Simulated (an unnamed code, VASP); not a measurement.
## GeH2C: VASP beside the unnamed code

```
C Ge H
1.0
     3.25251    0.00000    0.00000
    -1.62626    2.81676    0.00000
     0.00000    0.00000   32.00000
C Ge H
1 1 2
Direct
  0.33333 0.66667 0.50963
  0.66667 0.33333 0.49045
  0.33333 0.66667 0.54406
  0.66667 0.33333 0.44211
```

The cell was built by a generator and needn't be a form met in nature.

Alike in both runs: functional PBE; dispersion D3(BJ); k mesh 9 × 9 × 1; occupations gaussian, width 0.02 eV; no spin polarisation.

The unnamed code relaxed the structure, and its values are those at the end. VASP's run is a single point on that final structure, the one shown.

```csv
,VASP,unnamed code
version,VASP 6.6.1,unnamed code
potentials or method,"VASP PAW PBE potentials, release 64 (C, Ge_d, H)","scalar-relativistic, plane waves, PAW"
plane-wave cutoff (eV),520,420
valence electrons in the cell,20,20
```

VASP gave:

```
gap on the k mesh at the Fermi level (eV) : 3.34
least direct gap on the mesh (eV)         : 3.34
rms of the force components (eV/Å)        : 0.016
```

Which values does the unnamed code return?

gap on the k mesh at the Fermi level (eV): 3.34; least direct gap on the mesh (eV): 3.34; rms of the force components (eV/Å): 0.002.
